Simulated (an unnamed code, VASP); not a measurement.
## Cross-check of Sc2C (Sc2C MXene sheet) between VASP and the unnamed code

One calculation is typed for both programs; each brings its own data sets. How far apart do they land? The cell is taken from a series of runs on this material, whose earlier steps may have relaxed, scaled, displaced or heated it; both programs get it as it stands.

Program: the unnamed code. Level of theory: plane waves, with VASP 6.6.1 beside it; PBEsol. Results are calculated unless marked as measured.

**1. Set-up**

The cell holds 3 atoms: 2 Sc and 1 C. Its edges and angles: a = 3.275 Å, b = 3.275 Å, c = 28.400 Å, α = 90.0°, β = 90.0°, γ = 120.0°. It derives from Sc2C. Vacuum lies along c.

**2. VASP: zone-centre phonons, PBEsol**

Second derivatives magnify differences that forces hide, and they need a tight electronic threshold.

Lines of VASP's logs that name or quote its potential files are left out.

INCAR reads:

```
SYSTEM = Sc2C
PREC = Accurate
ENCUT = 600
EDIFF = 1E-08
NELM = 120
ISMEAR = 1
SIGMA = 0.2
LREAL = .FALSE.
ALGO = Normal
GGA = PS
NBANDS = 19
LASPH = .TRUE.
LORBIT = 11
LWAVE = .FALSE.
LCHARG = .FALSE.
ISIF = 2
IBRION = 8
GGA_COMPAT = .FALSE.
NELMDL = -8
KPAR = 2
```

POSCAR reads:

```
Sc2C
1.0
    3.2745485395      0.0000000000      0.0000000000
   -1.6372742697      2.8358422212      0.0000000000
    0.0000000000      0.0000000000     28.4000000800
Sc C
2 1
Direct
    1.0000000000      0.0000000000      0.2268447868
    0.6666666666      0.3333333334      0.3118876060
    0.3333333333      0.6666666667      0.2693661964
```

KPOINTS reads:

```
Automatic mesh
0
Gamma
6 6 1
0 0 0
```

The projector-augmented-wave data sets are Sc_sv and C (PBE family, release 64).

Run with:

```console
> mpirun -np 2 vasp_std
```

Numbers of over 12 decimals in the logs are rounded to 6 here.

Output:

```text
[banner, memory and clock lines left out]
running    2 mpi-ranks, on    1 nodes
 distrk:  each k-point on    1 cores,    2 groups
 distr:  one band on    1 cores,    1 groups

 POSCAR found type information on POSCAR ScC
 POSCAR found :  2 types and       3 ions
|                                                                             |
|               ----> ADVICE to this user running VASP <----                  |
|                                                                             |
|     You enforced a specific xc type in the INCAR file but a different       |
|     [... a line on the potential file left out ...]
|     I HOPE YOU KNOW WHAT YOU ARE DOING!                                     |
|                                                                             |

 LDA part: xc-table for (Slater+PW92), standard interpolation
 POSCAR, INCAR and KPOINTS ok, starting setup
 FFT: planning ... GRIDC
 FFT: planning ... GRID_SOFT
 FFT: planning ... GRID
 WAVECAR not read
 entering main loop
       N       E                     dE             d eps       ncg     rms          rms(c)
DAV:   1     0.404080117120E+03    0.40408E+03   -0.12269E+04   338   0.117E+03
DAV:   2     0.719253515958E+01   -0.39689E+03   -0.39041E+03   378   0.491E+02
DAV:   3    -0.304956026475E+02   -0.37688E+02   -0.36744E+02   436   0.154E+02
DAV:   4    -0.324658152779E+02   -0.19702E+01   -0.19646E+01   420   0.281E+01
DAV:   5    -0.325872892450E+02   -0.12147E+00   -0.12126E+00   468   0.635E+00
DAV:   6    -0.325887689806E+02   -0.14797E-02   -0.14785E-02   420   0.696E-01
DAV:   7    -0.325888363808E+02   -0.67400E-04   -0.67344E-04   476   0.131E-01
DAV:   8    -0.325888370575E+02   -0.67668E-06   -0.67672E-06   428   0.180E-02    0.176E+01
DAV:   9    -0.235496422695E+02    0.90392E+01   -0.63357E+01   465   0.592E+01    0.575E+00
DAV:  10    -0.231112595788E+02    0.43838E+00   -0.19672E+00   438   0.156E+01    0.315E+00
DAV:  11    -0.230108410172E+02    0.10042E+00   -0.46236E-01   388   0.621E+00    0.731E-01
DAV:  12    -0.230062643350E+02    0.45767E-02   -0.10582E-01   388   0.192E+00    0.414E-01
DAV:  13    -0.230035859307E+02    0.26784E-02   -0.12447E-02   401   0.798E-01    0.152E-01
DAV:  14    -0.230050438043E+02   -0.14579E-02   -0.99647E-04   364   0.260E-01    0.482E-02
[...]
DAV:  22    -0.230074941695E+02   -0.86273E-05   -0.57318E-07   417   0.496E-03    0.827E-04
DAV:  23    -0.230075025449E+02   -0.83754E-05   -0.31503E-07   257   0.302E-03    0.316E-04
DAV:  24    -0.230075054095E+02   -0.28646E-05   -0.13336E-07   275   0.146E-03    0.202E-04
DAV:  25    -0.230075063421E+02   -0.93258E-06   -0.21940E-08   229   0.761E-04    0.696E-05
DAV:  26    -0.230075067948E+02   -0.45271E-06   -0.19763E-08   226   0.371E-04    0.521E-05
DAV:  27    -0.230075068632E+02   -0.68411E-07   -0.17949E-09   234   0.233E-04    0.227E-05
DAV:  28    -0.230075068834E+02   -0.20191E-07   -0.61132E-10   202   0.146E-04    0.204E-05
DAV:  29    -0.230075068831E+02    0.29013E-09    0.63330E-10   186   0.161E-04
   1 F= -.23007507E+02 E0= -.23004152E+02  d E =-.100653E-01
 Linear response reoptimize wavefunctions to high precision
DAV:   1    -0.230075068821E+02    0.96497E-09    0.61603E-10   242   0.970E-05
DAV:   2    -0.230075068821E+02    0.10914E-10    0.84136E-10   169   0.539E-05
 Linear response DOF=           4
 Linear response progress:
  Degree of freedom:   1/  4
       N       E                     dE             d eps       ncg     rms          rms(c)
RMM:   1    -0.736464845212E+00   -0.73646E+00   -0.67092E+01   766   0.201E+02
RMM:   2    -0.730583403161E+00    0.58814E-02   -0.26952E-01  1178   0.521E+00    0.148E-01
RMM:   3    -0.730602174246E+00   -0.18771E-04   -0.11594E-02  1300   0.928E-01    0.681E-02
RMM:   4    -0.729759048099E+00    0.84313E-03   -0.17302E-03  1572   0.268E-01    0.335E-02
RMM:   5    -0.729235539456E+00    0.52351E-03   -0.18100E-04  1523   0.931E-02    0.105E-02
RMM:   6    -0.729262368557E+00   -0.26829E-04   -0.31888E-05  1338   0.456E-02    0.616E-03
RMM:   7    -0.729323446468E+00   -0.61078E-04   -0.15496E-05  1443   0.255E-02    0.313E-03
RMM:   8    -0.729359170640E+00   -0.35724E-04   -0.40467E-06  1487   0.137E-02    0.163E-03
RMM:   9    -0.729392256842E+00   -0.33086E-04   -0.39775E-06  1706   0.592E-03    0.196E-04
RMM:  10    -0.729394288181E+00   -0.20313E-05   -0.33354E-07  1616   0.248E-03    0.995E-05
RMM:  11    -0.729396359045E+00   -0.20709E-05   -0.52040E-07  1545   0.194E-03    0.390E-05
RMM:  12    -0.729397285381E+00   -0.92634E-06   -0.32753E-07  1585   0.163E-03    0.193E-05
RMM:  13    -0.729397076779E+00    0.20860E-06   -0.24643E-07  1652   0.150E-03    0.118E-05
RMM:  14    -0.729397140181E+00   -0.63402E-07   -0.19186E-07  1576   0.143E-03    0.561E-06
RMM:  15    -0.729397117503E+00    0.22678E-07   -0.17492E-07  1619   0.140E-03    0.453E-06
RMM:  16    -0.729397178578E+00   -0.61075E-07   -0.17537E-07  1560   0.139E-03    0.160E-06
RMM:  17    -0.729397171176E+00    0.74020E-08   -0.17147E-07  1620   0.138E-03    0.257E-06
RMM:  18    -0.729397173892E+00   -0.27156E-08   -0.16446E-07  1652   0.137E-03    0.280E-06
RMM:  19    -0.729397165362E+00    0.85292E-08   -0.15858E-07  1652   0.137E-03    0.463E-06
RMM:  20    -0.729397168694E+00   -0.33314E-08   -0.16139E-07  1634   0.137E-03    0.433E-06
RMM:  21    -0.729397173079E+00   -0.43855E-08   -0.16165E-07  1693   0.137E-03    0.404E-06
RMM:  22    -0.729397174370E+00   -0.12910E-08   -0.16380E-07  1631   0.137E-03    0.405E-06
 first order change of Fermi-energy   0.15757E-03
 force on displaced ion       1 direction 1 :  -6.369   0.009   0.006
 Linear response progress:
  Degree of freedom:   2/  4
       N       E                     dE             d eps       ncg     rms          rms(c)
RMM:   1    -0.885737344044E+00   -0.88574E+00   -0.67880E+01   268   0.202E+02
RMM:   2    -0.877501377868E+00    0.82360E-02   -0.26444E-01   417   0.543E+00    0.267E-01
RMM:   3    -0.878921997292E+00   -0.14206E-02   -0.10965E-02   410   0.106E+00    0.154E-01
RMM:   4    -0.878445795408E+00    0.47620E-03   -0.27798E-03   420   0.485E-01    0.115E-01
RMM:   5    -0.877611733864E+00    0.83406E-03   -0.43925E-04   398   0.237E-01    0.356E-02
RMM:   6    -0.877554502407E+00    0.57231E-04   -0.54097E-04   565   0.864E-02    0.175E-02
RMM:   7    -0.877591536592E+00   -0.37034E-04   -0.40468E-05   437   0.589E-02    0.981E-03
RMM:   8    -0.877601980397E+00   -0.10444E-04   -0.15505E-05   544   0.234E-02    0.401E-03
RMM:   9    -0.877638201539E+00   -0.36221E-04   -0.20613E-06   501   0.148E-02    0.156E-03
RMM:  10    -0.877657099308E+00   -0.18898E-04   -0.54945E-06   476   0.904E-03    0.887E-04
RMM:  11    -0.877656838103E+00    0.26121E-06   -0.19333E-06   554   0.482E-03    0.391E-04
RMM:  12    -0.877654293964E+00    0.25441E-05   -0.84448E-07   540   0.297E-03    0.136E-04
RMM:  13    -0.877653533115E+00    0.76085E-06   -0.57889E-07   548   0.217E-03    0.111E-04
RMM:  14    -0.877653266930E+00    0.26618E-06   -0.54631E-07   537   0.192E-03    0.519E-05
RMM:  15    -0.877652642256E+00    0.62467E-06   -0.30168E-07   558   0.164E-03    0.516E-05
RMM:  16    -0.877652145467E+00    0.49679E-06   -0.26660E-07   552   0.151E-03    0.181E-05
RMM:  17    -0.877652348855E+00   -0.20339E-06   -0.15622E-07   559   0.141E-03    0.144E-05
RMM:  18    -0.877652314214E+00    0.34641E-07   -0.18133E-07   545   0.134E-03    0.915E-06
RMM:  19    -0.877652339386E+00   -0.25172E-07   -0.10141E-07   555   0.130E-03    0.648E-06
RMM:  20    -0.877652337419E+00    0.19666E-08   -0.88684E-08   574   0.128E-03    0.422E-06
 first order change of Fermi-energy   0.34417E+00
 force on displaced ion       1 direction 3 :  -0.000  -0.000  -7.393
 Linear response progress:
  Degree of freedom:   3/  4
       N       E                     dE             d eps       ncg     rms          rms(c)
RMM:   1    -0.118194535649E+00   -0.11819E+00    0.74720E-02   983   0.266E+00
RMM:   2    -0.117560703764E+00    0.63383E-03   -0.55942E-03   834   0.741E-01    0.165E-01
RMM:   3    -0.118194688841E+00   -0.63399E-03   -0.32975E-03   931   0.288E-01    0.891E-02
RMM:   4    -0.119189607931E+00   -0.99492E-03   -0.10064E-03   908   0.201E-01    0.151E-02
RMM:   5    -0.119118751240E+00    0.70857E-04   -0.14557E-04   997   0.594E-02    0.102E-02
RMM:   6    -0.119114289897E+00    0.44613E-05   -0.17555E-05   960   0.190E-02    0.128E-03
RMM:   7    -0.119107003814E+00    0.72861E-05   -0.25096E-06   992   0.833E-03    0.856E-04
RMM:   8    -0.119105900493E+00    0.11033E-05   -0.56372E-07   956   0.304E-03    0.280E-04
RMM:   9    -0.119105392993E+00    0.50750E-06   -0.13291E-07   987   0.124E-03    0.485E-05
RMM:  10    -0.119105974739E+00   -0.58175E-06   -0.83800E-08  1038   0.606E-04    0.173E-05
RMM:  11    -0.119105980343E+00   -0.56047E-08   -0.78741E-08   984   0.410E-04    0.100E-05
 first order change of Fermi-energy   0.14310E-02
 force on displaced ion       3 direction 1 :  -9.898   0.000   0.000
 Linear response progress:
  Degree of freedom:   4/  4
       N       E                     dE             d eps       ncg     rms          rms(c)
RMM:   1    -0.134291929072E+00   -0.13429E+00    0.11347E-01   529   0.223E+00
RMM:   2    -0.136698982612E+00   -0.24071E-02   -0.43169E-03   437   0.697E-01    0.317E-01
RMM:   3    -0.135985293343E+00    0.71369E-03   -0.18951E-03   466   0.608E-01    0.221E-01
RMM:   4    -0.137108087953E+00   -0.11228E-02   -0.29056E-03   435   0.434E-01    0.123E-01
RMM:   5    -0.136956362337E+00    0.15173E-03   -0.87810E-04   435   0.280E-01    0.425E-02
RMM:   6    -0.137096549119E+00   -0.14019E-03   -0.31230E-04   470   0.830E-02    0.107E-02
RMM:   7    -0.137025197545E+00    0.71352E-04   -0.37401E-05   501   0.320E-02    0.483E-03
RMM:   8    -0.137052987741E+00   -0.27790E-04   -0.14610E-05   531   0.128E-02    0.209E-03
RMM:   9    -0.137052318636E+00    0.66911E-06   -0.87371E-07   445   0.631E-03    0.736E-04
RMM:  10    -0.137057369165E+00   -0.50505E-05   -0.33362E-07   528   0.230E-03    0.521E-04
RMM:  11    -0.137060153471E+00   -0.27843E-05   -0.46412E-08   442   0.226E-03    0.140E-04
RMM:  12    -0.137061021374E+00   -0.86790E-06   -0.10141E-07   515   0.829E-04    0.535E-05
RMM:  13    -0.137060932551E+00    0.88822E-07   -0.68516E-08   544   0.493E-04    0.341E-05
RMM:  14    -0.137061320356E+00   -0.38780E-06   -0.29506E-08   490   0.485E-04    0.359E-05
RMM:  15    -0.137061070304E+00    0.25005E-06   -0.58882E-08   545   0.386E-04    0.246E-05
RMM:  16    -0.137060964380E+00    0.10592E-06   -0.86059E-08   490   0.447E-04    0.301E-05
RMM:  17    -0.137061013201E+00   -0.48822E-07   -0.86020E-08   463   0.376E-04    0.101E-05
RMM:  18    -0.137061039914E+00   -0.26712E-07   -0.12378E-07   494   0.346E-04    0.391E-06
RMM:  19    -0.137061025573E+00    0.14341E-07   -0.10806E-07   522   0.337E-04    0.216E-06
RMM:  20    -0.137061021619E+00    0.39532E-08   -0.11030E-07   513   0.337E-04    0.165E-06
RMM:  21    -0.137061017176E+00    0.44434E-08   -0.11959E-07   499   0.333E-04    0.357E-07
RMM:  22    -0.137061017672E+00   -0.49651E-09   -0.12270E-07   492   0.333E-04    0.572E-07
RMM:  23    -0.137061019407E+00   -0.17345E-08   -0.12464E-07   469   0.332E-04    0.101E-07
RMM:  24    -0.137061018813E+00    0.59439E-09   -0.13028E-07   416   0.332E-04    0.895E-08
 first order change of Fermi-energy   0.60136E-02
 force on displaced ion       3 direction 3 :   0.000  -0.000  -3.034
 Linear response finished
```

OUTCAR, selected parts (step 2):

```text
ion  position               nearest neighbor table
   1  0.000  0.000  0.227-   3 2.24   3 2.24   3 2.24   2 3.07   2 3.07   2 3.07
   2  0.667  0.333  0.312-   3 2.24   3 2.24   3 2.24   1 3.07   1 3.07   1 3.07
   3  0.333  0.667  0.269-   1 2.24   2 2.24   2 2.24   1 2.24   2 2.24   1 2.24

  LATTYP: Found a hexagonal cell.
 ALAT       =     3.2745485395
 C/A-ratio  =     8.6729513206

 Subroutine GETGRP returns: Found 12 space group operations
 (whereof  6 operations were pure point group operations)

The static configuration has the point symmetry C_3v.
 The point group associated with its full space group is D_3d.

 Found      7 irreducible k-points:

   k-points           NKPTS =      7   k-points in BZ     NKDIM =      7   number of bands    NBANDS=     19

   dimension x,y,z NGX =    28 NGY =   28 NGZ =  240
   dimension x,y,z NGXF=    56 NGYF=   56 NGZF=  480

   ENCUT  =  600.0 eV  44.10 Ry    6.64 a.u.   6.54  6.54 56.72*2*pi/ulx,y,z

   NELECT =      26.0000    total number of electrons

 k-points in reciprocal lattice and weights: Automatic mesh
   0.00000000  0.00000000  0.00000000       0.028
   0.16666667  0.00000000  0.00000000       0.167
   0.33333333  0.00000000  0.00000000       0.167
   0.50000000 -0.00000000  0.00000000       0.083
   0.16666667  0.16666667  0.00000000       0.167
   0.33333333  0.16666667  0.00000000       0.333
   0.33333333  0.33333333  0.00000000       0.056

 average (electrostatic) potential at core
       1 -52.6635       2 -52.6635       3 -56.0166

  Total        0.2414415      0.2414415     -0.1041961      0.0000000      0.0000000     -0.0000000
  in kB        1.4667990      1.4667990     -0.6330092      0.0000000      0.0000000     -0.0000000
  external PRESSURE =       0.7668629 kB  Pullay stress =       0.0000000 kB

  energy-cutoff  :      600.00
  volume of cell :      263.73
      direct lattice vectors                 reciprocal lattice vectors
     3.274548540  0.000000000  0.000000000     0.305385609  0.176314464  0.000000000
    -1.637274270  2.835842221  0.000000000     0.000000000  0.352628927  0.000000000
     0.000000000  0.000000000 28.400000080     0.000000000  0.000000000  0.035211268

 POSITION                                       TOTAL-FORCE (eV/Angst)
 -----------------------------------------------------------------------------------
      0.00000      0.00000      6.44239         0.000000      0.000000      0.034598
      1.63727      0.94528      8.85761        -0.000000     -0.000000     -0.034598
     -0.00000      1.89056      7.65000        -0.000000      0.000000      0.000000
 -----------------------------------------------------------------------------------
    total drift:                                0.000000     -0.000000     -0.000006

 Eigenvectors and eigenvalues of the dynamical matrix
 ----------------------------------------------------

   1 f  =   15.113681 THz    94.962062 2PiTHz  504.138149 cm-1    62.505136 meV
             X         Y         Z           dx          dy          dz
      0.000000  0.000000  6.442392     0.075983    0.230971    0.000000
      1.637274  0.945281  8.857608     0.075983    0.230971    0.000000
     -0.000000  1.890561  7.650000    -0.293442   -0.891992    0.000000

   2 f  =   15.113681 THz    94.962061 2PiTHz  504.138149 cm-1    62.505136 meV
             X         Y         Z           dx          dy          dz
      0.000000  0.000000  6.442392    -0.230971    0.075983   -0.000000
      1.637274  0.945281  8.857608    -0.230971    0.075983    0.000000
     -0.000000  1.890561  7.650000     0.891992   -0.293442    0.000000

   3 f  =    8.494484 THz    53.372416 2PiTHz  283.345482 cm-1    35.130347 meV
             X         Y         Z           dx          dy          dz
      0.000000  0.000000  6.442392    -0.000000   -0.000000    0.707107
      1.637274  0.945281  8.857608    -0.000000   -0.000000   -0.707107
     -0.000000  1.890561  7.650000     0.000000    0.000000    0.000000

   4 f  =    8.364621 THz    52.556465 2PiTHz  279.013733 cm-1    34.593278 meV
             X         Y         Z           dx          dy          dz
      0.000000  0.000000  6.442392    -0.000000   -0.000000   -0.242461
      1.637274  0.945281  8.857608    -0.000000   -0.000000   -0.242461
     -0.000000  1.890561  7.650000     0.000000    0.000000    0.939375

   5 f  =    6.499025 THz    40.834579 2PiTHz  216.784142 cm-1    26.877796 meV
             X         Y         Z           dx          dy          dz
      0.000000  0.000000  6.442392     0.220972    0.671693   -0.000000
      1.637274  0.945281  8.857608    -0.220972   -0.671693    0.000000
     -0.000000  1.890561  7.650000     0.000000   -0.000000    0.000000

   6 f  =    6.499025 THz    40.834579 2PiTHz  216.784142 cm-1    26.877796 meV
             X         Y         Z           dx          dy          dz
      0.000000  0.000000  6.442392     0.671693   -0.220972    0.000000
      1.637274  0.945281  8.857608    -0.671693    0.220972   -0.000000
     -0.000000  1.890561  7.650000     0.000000    0.000000    0.000000

   7 f/i=    0.003490 THz     0.021929 2PiTHz    0.116419 cm-1     0.014434 meV
             X         Y         Z           dx          dy          dz
      0.000000  0.000000  6.442392     0.000000    0.000000    0.664238
      1.637274  0.945281  8.857608     0.000000    0.000000    0.664238
     -0.000000  1.890561  7.650000    -0.000000    0.000000    0.342892

   8 f/i=    0.009335 THz     0.058656 2PiTHz    0.311394 cm-1     0.038608 meV
             X         Y         Z           dx          dy          dz
      0.000000  0.000000  6.442392     0.663395    0.028041    0.000000
      1.637274  0.945281  8.857608     0.663395    0.028041   -0.000000
     -0.000000  1.890561  7.650000     0.343557    0.014522    0.000000

   9 f/i=    0.009335 THz     0.058656 2PiTHz    0.311394 cm-1     0.038608 meV
             X         Y         Z           dx          dy          dz
      0.000000  0.000000  6.442392    -0.028041    0.663395    0.000000
      1.637274  0.945281  8.857608    -0.028041    0.663395   -0.000000
     -0.000000  1.890561  7.650000    -0.014522    0.343557    0.000000

 ELASTIC MODULI CONTR FROM IONIC RELAXATION (kBar)
 Direction    XX          YY          ZZ          XY          YZ          ZX
 --------------------------------------------------------------------------------
 XX         -81.3465    -77.8418   -137.2529     -0.0000     16.3388      0.0000
 YY         -77.8418    -81.3465   -137.2529     -0.0000    -16.3388     -0.0000
 ZZ        -137.2529   -137.2529   -236.6801     -0.0000     -0.0000     -0.0000
 XY          -0.0000     -0.0000     -0.0000     -1.7524     -0.0000     13.3250
 YZ          16.3388    -16.3388     -0.0000     -0.0000   -152.3413     -0.0000
 ZX           0.0000     -0.0000     -0.0000     13.3250     -0.0000   -101.3230
 --------------------------------------------------------------------------------
```

[end of part 1 of 2]

[Lines on the potential files, build, host, timing and source positions are cut from VASP's logs without a mark.]

[Logs are printed without paths, hosts, clocks, repeated set-up lines and the standing remarks that a program may print on its own settings, such as how far it seeks lower states.]

[Hosts, paths, dates, database ids (printed as entryN), source tags and the programs' standing remarks are cut or masked in the printed files.]

[VASP runs that did not converge can be left out without a line of their own.]
